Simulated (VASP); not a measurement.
# CsK (L10 type) (P4/mmm) in VASP: electric field gradients with r2SCAN

Aim: the electric field gradients of CsK (L10 type) with r2SCAN.

Everything below comes from runs of VASP 6.6.1. Logs are shortened: lines on timing, memory, paths and dates and some standing lists are left out, and cuts for length are marked.

## Step 1: The cell of the first run

It takes space group P4/mmm (No. 123, tetragonal). The conventional cell has a = 5.203 Å, b = 5.203 Å, c = 7.234 Å, α = 90.00°, β = 90.00°, γ = 90.00°.

## Step 2: Electric field gradients, r2SCAN

POSCAR

```
CsK
1.0
    5.2026623566      0.0000000000      0.0000000000
    0.0000000000      5.2026623566      0.0000000000
    0.0000000000      0.0000000000      7.2342294857
Cs K
1 1
Direct
    0.0000000000      0.0000000000      0.0000000000
    0.5000000000      0.5000000000      0.5000000000
```

INCAR.step1

```
SYSTEM = CsK
PREC = Accurate
ENCUT = 520
ISMEAR = -1
SIGMA = 0.03
LREAL = .False.
LASPH = .True.
NELM = 60
NBANDS = 16
GGA = PE
ALGO = Normal
EDIFF = 1E-4
LWAVE = .True.
LCHARG = .False.
```

INCAR.step2

```
SYSTEM = CsK
PREC = Accurate
ENCUT = 520
EDIFF = 1E-8
ISMEAR = -1
SIGMA = 0.03
LREAL = .False.
LASPH = .True.
NELM = 60
ALGO = Normal
ISIF = 2
LWAVE = .False.
LCHARG = .False.
METAGGA = R2SCAN
LMIXTAU = .True.
LEFG = .True.
NBANDS = 16
ISTART = 1
```

KPOINTS

```
Automatic mesh
0
Gamma
  11 11 8
  0 0 0
```

Potentials or basis: VASP PAW PBE potentials, release 64 (Cs_sv, K_sv).

Started as:

```
$ cat potpaw_PBE.64/Cs_sv/POTCAR potpaw_PBE.64/K_sv/POTCAR > POTCAR
$ cp INCAR.step1 INCAR
$ mpirun -np 1 vasp_std > vasp.out
$ cp INCAR.step2 INCAR
$ mpirun -np 1 vasp_std > vasp.out
```

OUTCAR:

```text
SYSTEM = CsK
   PREC = Accurate
   ENCUT = 520
   EDIFF = 1E-8
   ISMEAR = -1
   LREAL = .False.
   LASPH = .True.
   NELM = 60
   ISIF = 2
   METAGGA = R2SCAN
   ISTART = 1

 ion  position               nearest neighbor table
   1  0.000  0.000  0.000-
   2  0.500  0.500  0.500-

  LATTYP: Found a simple tetragonal cell.
 ALAT       =     5.2026623566
 C/A-ratio  =     1.3904860608

  Lattice vectors:

 A1 = (   5.2026623566,   0.0000000000,   0.0000000000)
 A2 = (   0.0000000000,   5.2026623566,   0.0000000000)
 A3 = (   0.0000000000,   0.0000000000,   7.2342294857)

Analysis of symmetry for initial positions (statically):
=====================================================================
 Subroutine PRICEL returns:
 Original cell was already a primitive cell.

 Routine SETGRP: Setting up the symmetry group for a
 simple tetragonal supercell.

 Subroutine GETGRP returns: Found 16 space group operations
 (whereof 16 operations were pure point group operations)
 out of a pool of 16 trial point group operations.

The static configuration has the point symmetry D_4h.

Analysis of symmetry for dynamics (positions and initial velocities):
=====================================================================
 Subroutine PRICEL returns:
 Original cell was already a primitive cell.

 Routine SETGRP: Setting up the symmetry group for a
 simple tetragonal supercell.

 Subroutine GETGRP returns: Found 16 space group operations
 (whereof 16 operations were pure point group operations)
 out of a pool of 16 trial point group operations.

The dynamic configuration has the point symmetry D_4h.

 Subroutine INISYM returns: Found 16 space group operations
 (whereof 16 operations are pure point group operations),
 and found     1 'primitive' translations

----------------------------------------------------------------------------------------

                                     Primitive cell

  volume of cell :     195.8139

  direct lattice vectors                    reciprocal lattice vectors
     5.202662357  0.000000000  0.000000000     0.192209283  0.000000000  0.000000000
     0.000000000  5.202662357  0.000000000     0.000000000  0.192209283  0.000000000
     0.000000000  0.000000000  7.234229486     0.000000000  0.000000000  0.138231722
[... 115 lines left out ...]
 non-spin polarized calculation
  energy-cutoff  :      520.00
  volume of cell :      195.81
 maximum number of plane-waves:      5319
 NGX is ok and might be reduce to    40
   NGX = 19   NGY = 19   NGZ = 27

 number of electron      17.9999999 magnetization

 Free energy of the ion-electron system (eV)
  ---------------------------------------------------
  ext. energy  EPLUGINS =         0.00000000
  ---------------------------------------------------
  free energy    TOTEN  =       -31.00851742 eV

  energy without entropy =      -31.00270369  energy(sigma->0) =      -31.00561055

 E-fermi :   0.2014     XC(G=0):  -5.6533

 val. band max:        0.2002490064   @ k =   0.4545   0.2727   0.2500
 cond. band min:       0.2090601362   @ k =   0.0909   0.0909   0.2500
 fundamental gap:      0.0088111297
 Fermi energy:         0.2013797169

 k-point     1 :       0.0000    0.0000    0.0000
  band No.  band energies     occupation
      1     -33.5937      2.00000
      2     -24.5286      2.00000
      3     -16.3041      2.00000
      4     -16.2818      2.00000
      5     -16.2818      2.00000
      6     -10.9471      2.00000
[... 433 lines left out ...]
      3     -16.3037      2.00000
      4     -16.2854      2.00000
      5     -16.2815      2.00000
      6     -10.9542      2.00000
[... 8 lines left out ...]
     15       3.7603      0.00000
     16       3.9733      0.00000

 [... further k-points ...]
[... 5 lines left out ...]
  --------------------------------------------------------------------------------------
  -------------------------------------------------------------------------------------
  Total       -0.0046842     -0.0046842      0.0032905      0.0000000      0.0000000      0.0000000
  in kB       -0.0383268     -0.0383268      0.0269232      0.0000000      0.0000000      0.0000000
  external PRESSURE =      -0.0165768 kB  Pullay stress =       0.0000000 kB

 VOLUME and BASIS-vectors are now :
 -----------------------------------------------------------------------------
  energy-cutoff  :      520.00
  volume of cell :      195.81
      direct lattice vectors                 reciprocal lattice vectors
     5.202662357  0.000000000  0.000000000     0.192209283  0.000000000  0.000000000
     0.000000000  5.202662357  0.000000000     0.000000000  0.192209283  0.000000000
     0.000000000  0.000000000  7.234229486     0.000000000  0.000000000  0.138231722

 POSITION                                       TOTAL-FORCE (eV/Angst)
 -----------------------------------------------------------------------------------
      0.00000      0.00000      0.00000         0.000000      0.000000      0.000000
      2.60133      2.60133      3.61711         0.000000      0.000000      0.000000
 -----------------------------------------------------------------------------------
    total drift:                               -0.000000      0.000000     -0.000000

  FREE ENERGIE OF THE ION-ELECTRON SYSTEM (eV)
  ---------------------------------------------------
  free  energy   TOTEN  =       -31.0085174166 eV

  energy  without entropy=      -31.0027036915  energy(sigma->0) =      -31.00561055

 Electric field gradients (V/A^2)
---------------------------------------------------------------------
 ion       V_xx      V_yy      V_zz      V_xy      V_xz      V_yz
---------------------------------------------------------------------
   1       9.075     9.075   -18.149    -0.000     0.000     0.000
   2      -1.253    -1.253     2.506     0.000     0.000    -0.000
---------------------------------------------------------------------

 Electric field gradients after diagonalization (V/A^2)
 (convention: |V_zz| > |V_xx| > |V_yy|)
----------------------------------------------------------------------
 ion       V_xx      V_yy      V_zz     asymmetry (V_yy - V_xx)/ V_zz
----------------------------------------------------------------------
   1       9.075     9.075   -18.149       0.000
   2      -1.253    -1.253     2.506       0.000
----------------------------------------------------------------------

           NMR quadrupolar parameters

 Cq : quadrupolar parameter    Cq=e*Q*V_zz/h
 eta: asymmetry parameters     (V_yy - V_xx)/ V_zz
 Q  : nuclear electric quadrupole moment in mb (millibarn)
----------------------------------------------------------------------
 ion       Cq(MHz)       eta       Q (mb)
----------------------------------------------------------------------
   1      -0.044       0.000       1.000
   2       0.006       0.000       1.000
----------------------------------------------------------------------
```

OSZICAR.step1:

```text
N       E                     dE             d eps       ncg     rms          rms(c)
DAV:   1     0.116595330264E+03    0.11660E+03   -0.67743E+03  3360   0.861E+02
DAV:   2     0.123229214294E+02   -0.10427E+03   -0.10019E+03  4504   0.197E+02
DAV:   3    -0.794283205997E+00   -0.13117E+02   -0.13051E+02  4472   0.586E+01
DAV:   4    -0.187121769836E+01   -0.10769E+01   -0.10765E+01  6160   0.127E+01
DAV:   5    -0.187808451379E+01   -0.68668E-02   -0.68664E-02  4720   0.936E-01    0.137E+00
DAV:   6    -0.187737064015E+01    0.71387E-03   -0.48159E-03  5104   0.304E-01    0.836E-01
DAV:   7    -0.187761885207E+01   -0.24821E-03   -0.10335E-02  4696   0.383E-01    0.698E-02
DAV:   8    -0.187778345977E+01   -0.16461E-03   -0.39995E-04  4224   0.110E-01    0.288E-02
DAV:   9    -0.187784211068E+01   -0.58651E-04   -0.89581E-05  3896   0.521E-02
   1 F= -.18778421E+01 E0= -.18748737E+01  d E =-.593692E-02
```

It took 14 min on 1 thread of Intel Xeon Platinum 8488C (Sapphire Rapids), shared host; peak memory 0.55 GiB.

Results:

```
Free energy                             : -31.0085 eV
Pressure                                : 0.0 GPa
Band gap on the k mesh                  : zero (bands 9 and 10 overlap by 1.57 eV)
Largest electric field gradient by atom : Cs -18.1; K +2.5 V/Å²
```

Electric field gradients, principal values (V/Å²):
```
atom   least  middle  greatest (by size)
1 Cs   9.075   9.075             -18.149
 2 K  -1.253  -1.253               2.506
```

Caveat: without QUAD_EFG the Cq values of the log hold for a quadrupole moment of 1 mb, not for the nuclei; the PAW data sets were made with another functional, which shifts forces and pressure a little; spin-orbit coupling is left out, which moves the levels of the heavy elements.
